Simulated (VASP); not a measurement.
Level of theory: r2SCAN meta-GGA, VASP's PBE PAW potentials (set 64) (plane waves; VASP).

VASP input:

### INCAR
```
PREC = Accurate
SYSTEM = SiS2
EDIFFG = -0.02   ! ionic stop
LASPH = .TRUE.   ! aspherical one-centre terms
EDIFF = 1E-6   ! SCF stop (eV)
ALGO = Normal   ! blocked Davidson
ISMEAR = 0
NELM = 100
ENCUT = 400
LCHARG = .FALSE.
LREAL = .FALSE.
METAGGA = R2SCAN
IBRION = 2
NSW = 60   ! most ionic steps
SIGMA = 0.05
LMIXTAU = .TRUE.
ISIF = 3   ! ions, shape and volume
LWAVE = .FALSE.
```

**KPOINTS**
```
Automatic mesh
0
Gamma
5 5 5
0 0 0
```

### POSCAR
```
SiS2
1
   -2.7661302136     2.8092383082     4.7945847672
    2.7661302136    -2.8092383082     4.7945847672
    2.7661302136     2.8092383082    -4.7945847672
Si S
2 4
Direct
  1.0000000000   0.7500000000   0.7500000000
  1.0000000000   0.2500000000   0.2500000000
  0.6733331904   0.8818618125   0.7914713779
  0.0903904346   0.3818618125   0.7085286221
  0.9096095654   0.6181381875   0.2914713779
  0.3266668096   0.1181381875   0.2085286221
```

POTCAR, in this order: Si S (PBE.64 set). Program: vasp_std.

The run wrote:

File OUTCAR:
```
 ion  position               nearest neighbor table
   1  0.000  0.750  0.750-   5 2.14   3 2.14   6 2.14   4 2.14   2 2.77   2 2.77
   2  0.000  0.250  0.250-   4 2.14   3 2.14   6 2.14   5 2.14   1 2.77   1 2.77
   3  0.673  0.882  0.791-   1 2.14   2 2.14
   4  0.090  0.382  0.709-   2 2.14   1 2.14
   5  0.910  0.618  0.291-   1 2.14   2 2.14
   6  0.327  0.118  0.209-   1 2.14   2 2.14
  LATTYP: Found a body centered orthorhombic cell.
 ALAT       =     5.5322604272
 B/A-ratio  =     1.0155842608
 C/A-ratio  =     1.7333185342
 Subroutine PRICEL returns:
 Original cell was already a primitive cell.
 Subroutine GETGRP returns: Found  8 space group operations
The static configuration has the point symmetry C_2h.
 The point group associated with its full space group is D_2h.
The dynamic configuration has the point symmetry C_2h.
 Subroutine INISYM returns: Found  8 space group operations
 Subroutine IBZKPT returns following result:
 Found     27 irreducible k-points:

 Following reciprocal coordinates:
            Coordinates               Weight
  0.000000  0.000000  0.000000      1.000000
  0.200000 -0.000000  0.000000      4.000000
  0.400000  0.000000 -0.000000      4.000000
  0.000000  0.200000 -0.000000      4.000000
  0.200000  0.200000  0.000000      8.000000
  0.400000  0.200000 -0.000000      8.000000
 -0.400000  0.200000 -0.000000      8.000000
 -0.200000  0.200000 -0.000000      4.000000
  0.000000  0.400000 -0.000000      4.000000
  0.200000  0.400000 -0.000000      8.000000
  0.400000  0.400000  0.000000      8.000000
 -0.400000  0.400000  0.000000      4.000000
 -0.200000  0.400000 -0.000000      8.000000
  0.200000  0.200000  0.200000      8.000000
 -0.200000  0.200000  0.200000      2.000000
 -0.400000  0.400000  0.200000      4.000000
 -0.200000  0.400000  0.200000      4.000000
...
```

**OSZICAR**
```
...
DAV:   8    -0.541591914971E+02   -0.36631E-05   -0.47146E-06  1124   0.207E-02    0.268E-03
DAV:   9    -0.541591919236E+02   -0.42656E-06   -0.21542E-07   560   0.423E-03
   3 F= -.54159192E+02 E0= -.54159192E+02  d E =-.262542E-02
       N       E                     dE             d eps       ncg     rms          rms(c)
DAV:   1    -0.541637267694E+02   -0.45353E-02   -0.22032E-01  1080   0.241E+00    0.356E-01
DAV:   2    -0.541626209127E+02    0.11059E-02   -0.11073E-02  1280   0.669E-01    0.218E-01
DAV:   3    -0.541620954427E+02    0.52547E-03   -0.97165E-04  1184   0.199E-01    0.115E-01
DAV:   4    -0.541619527976E+02    0.14265E-03   -0.64028E-04  1208   0.149E-01    0.709E-02
DAV:   5    -0.541619149693E+02    0.37828E-04   -0.17068E-04  1100   0.130E-01    0.323E-02
DAV:   6    -0.541619260844E+02   -0.11115E-04   -0.20686E-04  1092   0.142E-01    0.175E-02
DAV:   7    -0.541619456405E+02   -0.19556E-04   -0.59743E-05  1108   0.691E-02    0.925E-03
DAV:   8    -0.541619451414E+02    0.49910E-06   -0.44093E-06  1260   0.195E-02
   4 F= -.54161945E+02 E0= -.54161945E+02  d E =-.275322E-02
       N       E                     dE             d eps       ncg     rms          rms(c)
DAV:   1    -0.541803976786E+02   -0.18452E-01   -0.19742E+00  1080   0.721E+00    0.107E+00
DAV:   2    -0.541722921501E+02    0.81055E-02   -0.99084E-02  1284   0.200E+00    0.656E-01
DAV:   3    -0.541677371015E+02    0.45550E-02   -0.80887E-03  1180   0.575E-01    0.357E-01
DAV:   4    -0.541663758983E+02    0.13612E-02   -0.61220E-03  1200   0.452E-01    0.200E-01
DAV:   5    -0.541657097968E+02    0.66610E-03   -0.18170E-03  1108   0.431E-01    0.834E-02
DAV:   6    -0.541662802635E+02   -0.57047E-03   -0.21037E-03  1096   0.460E-01    0.575E-02
DAV:   7    -0.541663508972E+02   -0.70634E-04   -0.40405E-04  1132   0.179E-01    0.339E-02
DAV:   8    -0.541663286262E+02    0.22271E-04   -0.44067E-05  1232   0.612E-02    0.882E-03
DAV:   9    -0.541663409059E+02   -0.12280E-04   -0.48323E-05  1160   0.736E-02    0.675E-03
DAV:  10    -0.541663539815E+02   -0.13076E-04   -0.59287E-06  1144   0.272E-02    0.535E-03
DAV:  11    -0.541663545164E+02   -0.53483E-06   -0.26772E-06   980   0.144E-02
   5 F= -.54166355E+02 E0= -.54166355E+02  d E =-.716259E-02
       N       E                     dE             d eps       ncg     rms          rms(c)
DAV:   1    -0.541734461087E+02   -0.70921E-02   -0.33903E-01  1080   0.299E+00    0.468E-01
DAV:   2    -0.541708675932E+02    0.25785E-02   -0.13606E-02  1280   0.796E-01    0.253E-01
DAV:   3    -0.541693262000E+02    0.15414E-02   -0.25721E-03  1252   0.293E-01    0.144E-01
DAV:   4    -0.541692856983E+02    0.40502E-04   -0.12260E-03  1204   0.230E-01    0.841E-02
DAV:   5    -0.541691978163E+02    0.87882E-04   -0.35666E-04  1204   0.185E-01    0.524E-02
DAV:   6    -0.541691943488E+02    0.34675E-05   -0.56820E-04  1092   0.220E-01    0.230E-02
DAV:   7    -0.541692515093E+02   -0.57161E-04   -0.19861E-04  1104   0.127E-01    0.777E-03
DAV:   8    -0.541692510219E+02    0.48741E-06   -0.45427E-06  1232   0.191E-02
   6 F= -.54169251E+02 E0= -.54169251E+02  d E =-.289651E-02
       N       E                     dE             d eps       ncg     rms          rms(c)
DAV:   1    -0.541850658720E+02   -0.15814E-01   -0.11390E+00  1080   0.546E+00    0.853E-01
DAV:   2    -0.541767209591E+02    0.83449E-02   -0.45614E-02  1280   0.146E+00    0.465E-01
DAV:   3    -0.541715992839E+02    0.51217E-02   -0.83439E-03  1248   0.529E-01    0.269E-01
DAV:   4    -0.541714666748E+02    0.13261E-03   -0.42231E-03  1224   0.419E-01    0.149E-01
DAV:   5    -0.541710661177E+02    0.40056E-03   -0.13252E-03  1184   0.358E-01    0.881E-02
DAV:   6    -0.541712504445E+02   -0.18433E-03   -0.19622E-03  1092   0.410E-01    0.438E-02
DAV:   7    -0.541713502100E+02   -0.99765E-04   -0.57481E-04  1112   0.215E-01    0.144E-02
DAV:   8    -0.541713474481E+02    0.27619E-05   -0.14904E-05  1268   0.349E-02    0.780E-03
DAV:   9    -0.541713514466E+02   -0.39985E-05   -0.58912E-06  1168   0.252E-02    0.503E-03
DAV:  10    -0.541713515796E+02   -0.13302E-06   -0.28365E-06   904   0.161E-02
   7 F= -.54171352E+02 E0= -.54171352E+02  d E =-.499706E-02
       N       E                     dE             d eps       ncg     rms          rms(c)
DAV:   1    -0.541720193106E+02   -0.66786E-03   -0.56508E-01  1080   0.385E+00    0.700E-01
DAV:   2    -0.541726501454E+02   -0.63083E-03   -0.27201E-02  1260   0.113E+00    0.189E-01
DAV:   3    -0.541719703215E+02    0.67982E-03   -0.16092E-03  1196   0.316E-01    0.145E-01
DAV:   4    -0.541717228820E+02    0.24744E-03   -0.17666E-03  1188   0.279E-01    0.628E-02
DAV:   5    -0.541716245769E+02    0.98305E-04   -0.73122E-04  1096   0.265E-01    0.278E-02
DAV:   6    -0.541718468894E+02   -0.22231E-03   -0.43670E-04  1092   0.200E-01    0.308E-02
DAV:   7    -0.541718935207E+02   -0.46631E-04   -0.53573E-05  1224   0.705E-02    0.134E-02
DAV:   8    -0.541718928026E+02    0.71811E-06   -0.44028E-06  1184   0.204E-02
   8 F= -.54171893E+02 E0= -.54171893E+02  d E =-.541223E-03
       N       E                     dE             d eps       ncg     rms          rms(c)
DAV:   1    -0.541722170250E+02   -0.32350E-03   -0.72547E-02  1080   0.138E+00    0.237E-01
DAV:   2    -0.541722297292E+02   -0.12704E-04   -0.34553E-03  1252   0.403E-01    0.652E-02
DAV:   3    -0.541721425839E+02    0.87145E-04   -0.22686E-04  1180   0.120E-01    0.506E-02
DAV:   4    -0.541721094589E+02    0.33125E-04   -0.23202E-04  1176   0.106E-01    0.247E-02
DAV:   5    -0.541721086967E+02    0.76226E-06   -0.10840E-04  1088   0.101E-01    0.117E-02
DAV:   6    -0.541721328248E+02   -0.24128E-04   -0.66522E-05  1084   0.765E-02    0.114E-02
DAV:   7    -0.541721433889E+02   -0.10564E-04   -0.11168E-05  1216   0.314E-02    0.372E-03
DAV:   8    -0.541721435211E+02   -0.13215E-06   -0.93496E-07   744   0.964E-03
   9 F= -.54172144E+02 E0= -.54172144E+02  d E =-.791941E-03
       N       E                     dE             d eps       ncg     rms          rms(c)
DAV:   1    -0.541733282360E+02   -0.11848E-02   -0.90504E-02  1088   0.156E+00    0.220E-01
DAV:   2    -0.541729775068E+02    0.35073E-03   -0.46731E-03  1292   0.431E-01    0.130E-01
DAV:   3    -0.541728345830E+02    0.14292E-03   -0.35217E-04  1200   0.127E-01    0.717E-02
DAV:   4    -0.541727723768E+02    0.62206E-04   -0.24911E-04  1212   0.921E-02    0.428E-02
DAV:   5    -0.541727604791E+02    0.11898E-04   -0.65428E-05  1124   0.791E-02    0.210E-02
DAV:   6    -0.541727563995E+02    0.40796E-05   -0.83681E-05  1108   0.890E-02    0.119E-02
DAV:   7    -0.541727705500E+02   -0.14150E-04   -0.23836E-05  1124   0.438E-02    0.576E-03
DAV:   8    -0.541727694482E+02    0.11018E-05   -0.16041E-06   828   0.124E-02    0.978E-04
DAV:   9    -0.541727698288E+02   -0.38059E-06   -0.21406E-06   800   0.149E-02
  10 F= -.54172770E+02 E0= -.54172770E+02  d E =-.626308E-03
       N       E                     dE             d eps       ncg     rms          rms(c)
DAV:   1    -0.541737986547E+02   -0.10292E-02   -0.11764E-01  1088   0.178E+00    0.250E-01
DAV:   2    -0.541733344462E+02    0.46421E-03   -0.60659E-03  1292   0.491E-01    0.148E-01
DAV:   3    -0.541731519764E+02    0.18247E-03   -0.45764E-04  1200   0.145E-01    0.821E-02
DAV:   4    -0.541730703727E+02    0.81604E-04   -0.32641E-04  1212   0.106E-01    0.487E-02
DAV:   5    -0.541730540055E+02    0.16367E-04   -0.89041E-05  1124   0.927E-02    0.237E-02
DAV:   6    -0.541730506714E+02    0.33341E-05   -0.11239E-04  1108   0.104E-01    0.138E-02
DAV:   7    -0.541730699244E+02   -0.19253E-04   -0.30866E-05  1124   0.503E-02    0.673E-03
DAV:   8    -0.541730685309E+02    0.13935E-05   -0.21018E-06   828   0.141E-02    0.114E-03
DAV:   9    -0.541730691230E+02   -0.59211E-06   -0.27968E-06   960   0.170E-02
  11 F= -.54173069E+02 E0= -.54173069E+02  d E =-.925602E-03
```

File OUTCAR:
```
------------------------ aborting loop because EDIFF is reached ----------------------------------------
  FORCE on cell =-STRESS in cart. coord.  units (eV):
  Direction    XX          YY          ZZ          XY          YZ          ZX
  --------------------------------------------------------------------------------------
  Total        0.0338589      0.1037913      0.1154323      0.0000000     -0.0000000      0.0000000
  in kB        0.3460985      1.0609334      1.1799248      0.0000000     -0.0000000      0.0000000
  external PRESSURE =       0.8623189 kB  Pullay stress =       0.0000000 kB
  volume of cell :      156.74
      direct lattice vectors                 reciprocal lattice vectors
    -2.770828519  2.868700551  4.929793880     0.000000000  0.174294943  0.101424119
     2.770828519 -2.868700551  4.929793880     0.180451441  0.000000000  0.101424119
     2.770828519  2.868700551 -4.929793880     0.180451441  0.174294943  0.000000000
 POSITION                                       TOTAL-FORCE (eV/Angst)
 -----------------------------------------------------------------------------------
      4.15624      0.00000      0.00000        -0.000000     -0.000000      0.000000
      1.38541      0.00000      0.00000        -0.000000     -0.000000      0.000000
      2.77083      1.71043      3.79780        -0.000000     -0.009769     -0.016098
      2.77083      1.15827     -1.13199        -0.000000      0.009769     -0.016098
      0.00000      1.71043      6.06179        -0.000000     -0.009769      0.016098
      0.00000      1.15827      1.13199         0.000000      0.009769      0.016098
 -----------------------------------------------------------------------------------
    total drift:                               -0.000000     -0.000000      0.000000
  FREE ENERGIE OF THE ION-ELECTRON SYSTEM (eV)
  ---------------------------------------------------
  free  energy   TOTEN  =       -54.1730691230 eV

  energy  without entropy=      -54.1730691230  energy(sigma->0) =      -54.17306912

 reached required accuracy - stopping structural energy minimisation
```
(Selected blocks of OUTCAR.)

File CONTCAR:
```
SiS2
   1.00000000000000
    -2.7708285193209852    2.8687005508682852    4.9297938801799708
     2.7708285193209852   -2.8687005508682852    4.9297938801799708
     2.7708285193209852    2.8687005508682852   -4.9297938801799708
  Si              S
     2     4
Direct
     0.0000000000000000    0.7500000000000000    0.7500000000000000
     0.0000000000000000    0.2500000000000000    0.2500000000000000
     0.6833081331547454    0.8851884340045573    0.7981196991501883
     0.0870687348543758    0.3851884340045570    0.7018803008498117
     0.9129312651456242    0.6148115659954427    0.2981196991501884
     0.3166918668452545    0.1148115659954429    0.2018803008498116
```

Energy and stress use the plane-wave basis of the starting cell.

The compound is SiS2 in the sg72 structure. This run relaxes it. Symmetry was kept, so distortions that lower it aren't found. The start is the result of an earlier pass.
